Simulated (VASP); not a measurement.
Computed with r2SCAN meta-GGA, VASP's PBE PAW potentials (set 64) (plane waves; VASP 6.6.1).

A VASP calculation is set up with these files.

File POSCAR:
```
Na(211) slab
1
    3.6690083103     0.0000000000     0.0000000000
    0.0000000000     5.9914660620     0.0000000000
    0.0000000000     0.0000000000    25.2951501394
Na
6
Direct
  0.6620042009   0.7500000000   0.3308371924
  0.0050826951   0.2500000000   0.3965973254
  0.3331634961   0.7500000000   0.4645002357
  0.6668365039   0.2500000000   0.5354997643
  0.9949173049   0.7500000000   0.6034026746
  0.3379957991   0.2500000000   0.6691628076
```

**INCAR**
```
SYSTEM=Na(211) slab
PREC=Normal; ENCUT=400; LREAL=.False.
LASPH=.True.
EDIFF=1E-6; NELM=100; NELMIN=4
ALGO=Normal; LMIXTAU=.True.
ISMEAR=1; SIGMA=0.1
METAGGA=R2SCAN
LWAVE=.False.; LCHARG=.False.; LORBIT=11
LVHAR=.True.
DIPOL=0.5 0.5 0.5
LDIPOL=.True.; IDIPOL=3
```

File KPOINTS:
```
Automatic mesh
0
Gamma
8 5 1
0 0 0
```

POTCAR, in this order: Na_pv (PBE.64 set). Program: vasp_std. Read from the step before: WAVECAR.

What VASP printed:

OSZICAR:
```
       N       E                     dE             d eps       ncg     rms          rms(c)
DAV:   1    -0.206169185956E+02   -0.20617E+02   -0.12394E-05   510   0.299E-02    0.107E-03
DAV:   2    -0.206169187131E+02   -0.11751E-06   -0.17354E-06   541   0.149E-02    0.246E-04
DAV:   3    -0.206169177695E+02    0.94365E-06   -0.45633E-07   500   0.820E-03    0.263E-04
DAV:   4    -0.206169171265E+02    0.64300E-06   -0.25522E-07   499   0.584E-03
   1 F= -.20616917E+02 E0= -.20616811E+02  d E =-.318312E-03
```

**OUTCAR**
```
------------------------ aborting loop because EDIFF is reached ----------------------------------------
  FORCE on cell =-STRESS in cart. coord.  units (eV):
  Direction    XX          YY          ZZ          XY          YZ          ZX
  --------------------------------------------------------------------------------------
  Total       -0.4628315     -0.2588858     -0.6578411      0.0000000      0.0000000      0.0885739
  in kB       -1.3335659     -0.7459328     -1.8954509      0.0000000      0.0000000      0.2552097
  external PRESSURE =      -1.3249832 kB  Pullay stress =       0.0000000 kB
  volume of cell :      556.06
      direct lattice vectors                 reciprocal lattice vectors
     3.669008310  0.000000000  0.000000000     0.272553212  0.000000000  0.000000000
     0.000000000  5.991466062  0.000000000     0.000000000  0.166904058  0.000000000
     0.000000000  0.000000000 25.295150139     0.000000000  0.000000000  0.039533270
 POSITION                                       TOTAL-FORCE (eV/Angst)
 -----------------------------------------------------------------------------------
      2.42890      4.49360      8.36858        -0.021554      0.000000      0.035833
      0.01865      1.49787     10.03199        -0.076262      0.000000     -0.032028
      1.22238      4.49360     11.74960         0.000655      0.000000     -0.028007
      2.44663      1.49787     13.54555        -0.000655      0.000000      0.028007
      3.65036      4.49360     15.26316         0.076262      0.000000      0.032028
      1.24011      1.49787     16.92657         0.021554      0.000000     -0.035833
 -----------------------------------------------------------------------------------
    total drift:                                0.000000      0.000000      0.000000
  FREE ENERGIE OF THE ION-ELECTRON SYSTEM (eV)
  ---------------------------------------------------
  free  energy   TOTEN  =       -20.6169171265 eV

  energy  without entropy=      -20.6165988145  energy(sigma->0) =      -20.61681102

 total charge

# of ion       s       p       d       tot
------------------------------------------
    1        0.092   5.961   0.000   6.052
    2        0.083   5.967   0.000   6.050
    3        0.081   5.969   0.000   6.050
    4        0.081   5.969   0.000   6.050
    5        0.083   5.967   0.000   6.050
    6        0.092   5.961   0.000   6.052
--------------------------------------------------
tot          0.511  35.794   0.000  36.305
```
(Selected blocks of OUTCAR.)

This is a static run: the electronic loop converged and the atoms were held fixed. The slab is not fully relaxed, as forces of up to 0.08 eV/Å remain.

The cell is a thin slab with vacuum, built from Na (bcc): (211) face.
